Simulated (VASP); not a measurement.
Method: PBE GGA, VASP's PBE PAW potentials (set 64) (plane waves; VASP).

A VASP calculation is set up with these files.

INCAR:
```
SYSTEM  =  SrTe
PREC  =  Accurate; ENCUT  =  400; LREAL  =  .FALSE.
LASPH  =  .TRUE.
EDIFF  =  1E-6; NELM  =  100; ALGO  =  Normal
LMAXMIX  =  4
ISMEAR  =  0; SIGMA  =  0.05
GGA  =  PE
ISIF  =  2
LWAVE  =  .FALSE.; LCHARG  =  .FALSE.
```

### POSCAR
```
SrTe
1
    0.0000000000     3.3300000000     3.3300000000
    3.3300000000     0.0000000000     3.3300000000
    3.3300000000     3.3300000000     0.0000000000
Sr Te
1 1
Direct
  0.0000000000   0.0000000000   0.0000000000
  0.5000000000   0.5000000000   0.5000000000
```

KPOINTS:
```
K-points
0
G
 6 6 6
```

POTCAR, in this order: Sr_sv Te (PBE.64 set). Program: vasp_std.

What VASP printed:

**OSZICAR**
```
       N       E                     dE             d eps       ncg     rms          rms(c)
DAV:   1     0.566032489005E+02    0.56603E+02   -0.60643E+03   384   0.934E+02
DAV:   2    -0.470089171033E+01   -0.61304E+02   -0.57953E+02   472   0.181E+02
DAV:   3    -0.817852208953E+01   -0.34776E+01   -0.34544E+01   564   0.383E+01
DAV:   4    -0.834992005165E+01   -0.17140E+00   -0.17118E+00   572   0.745E+00
DAV:   5    -0.835144968108E+01   -0.15296E-02   -0.15295E-02   508   0.848E-01    0.153E+01
DAV:   6    -0.825532611025E+01    0.96124E-01   -0.18875E-01   472   0.252E+00    0.923E+00
DAV:   7    -0.825965615241E+01   -0.43300E-02   -0.21606E-01   520   0.305E+00    0.910E-01
DAV:   8    -0.825899113250E+01    0.66502E-03   -0.26634E-02   464   0.806E-01    0.283E-01
DAV:   9    -0.825925380827E+01   -0.26268E-03   -0.91887E-04   500   0.245E-01    0.881E-02
DAV:  10    -0.825944331241E+01   -0.18950E-03   -0.15493E-04   460   0.867E-02    0.208E-02
DAV:  11    -0.825946843962E+01   -0.25127E-04   -0.29328E-05   496   0.370E-02    0.261E-02
DAV:  12    -0.825946890445E+01   -0.46483E-06   -0.19432E-06   512   0.791E-03
   1 F= -.82594689E+01 E0= -.82594689E+01  d E =-.470085E-16
```

**OUTCAR**
```
------------------------ aborting loop because EDIFF is reached ----------------------------------------
  FORCE on cell =-STRESS in cart. coord.  units (eV):
  Direction    XX          YY          ZZ          XY          YZ          ZX
  --------------------------------------------------------------------------------------
  Total        0.4523686      0.4523686      0.4523686      0.0000000      0.0000000      0.0000000
  in kB        9.8138716      9.8138716      9.8138716      0.0000000      0.0000000      0.0000000
  external PRESSURE =       9.8138716 kB  Pullay stress =       0.0000000 kB
  volume of cell :       73.85
      direct lattice vectors                 reciprocal lattice vectors
     0.000000000  3.330000000  3.330000000    -0.150150150  0.150150150  0.150150150
     3.330000000  0.000000000  3.330000000     0.150150150 -0.150150150  0.150150150
     3.330000000  3.330000000  0.000000000     0.150150150  0.150150150 -0.150150150
 POSITION                                       TOTAL-FORCE (eV/Angst)
 -----------------------------------------------------------------------------------
      0.00000      0.00000      0.00000        -0.000000      0.000000     -0.000000
      3.33000      3.33000      3.33000         0.000000     -0.000000      0.000000
 -----------------------------------------------------------------------------------
    total drift:                                0.000000     -0.000000     -0.000000
  FREE ENERGIE OF THE ION-ELECTRON SYSTEM (eV)
  ---------------------------------------------------
  free  energy   TOTEN  =        -8.2594689045 eV

  energy  without entropy=       -8.2594689045  energy(sigma->0) =       -8.25946890
```
(Selected blocks of OUTCAR.)

The compound is SrTe in the rock salt structure. The cell was not relaxed at this level.
